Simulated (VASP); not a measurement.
VASP runs on MoP (space group P-6m2) share one base input (PBE GGA, plane waves, VASP's PBE PAW potentials (set 64)) and change the settings named in each case.

KPOINTS:
```
Automatic mesh
0
Gamma
11 11 10
0 0 0
```

### INCAR
```
SYSTEM = MoP
PREC = Accurate
ENCUT = 550
EDIFF = 1E-7
NELM = 100
ALGO = Normal
LREAL = .FALSE.
LASPH = .TRUE.
ISMEAR = 1
SIGMA = 0.1
GGA = PE
LMAXMIX = 4
LWAVE = .FALSE.
LCHARG = .FALSE.
ISIF = 2
```

POSCAR:
```
MoP
1
    3.2347600000     0.0000000000     0.0000000000
   -1.6173800000     2.8013840000     0.0000000000
    0.0000000000     0.0000000000     3.1822800000
Mo P
1 1
Direct
  0.0000000000   0.0000000000   0.0000000000
  0.3333330000   0.6666670000   0.5000000000
```

POTCAR, in this order: Mo_sv P (PBE.64 set). Program: vasp_std.

| change | electronic steps |
|---|---|
| base run | 14 |
| NBANDS = 11, NEDOS = 601 | 13 |
| NBANDS = 12, NEDOS = 601 | 14 |
| NBANDS = 14, NEDOS = 601 | 14 |
| NBANDS = 18, NEDOS = 601 | 13 |
| NBANDS = 26, NEDOS = 601 | 13 |
| NBANDS = 42, NEDOS = 601 | 13 |
| NBANDS = 74, NEDOS = 601 | 13 |
| NBANDS = 138, NEDOS = 601 | 13 |

The structure comes from a computed database's MoP entry (P-6m2); how it stands against other phases isn't given here. The cell was not relaxed at this level. The electron count is odd and the run is not spin-polarised, which forces a metal.
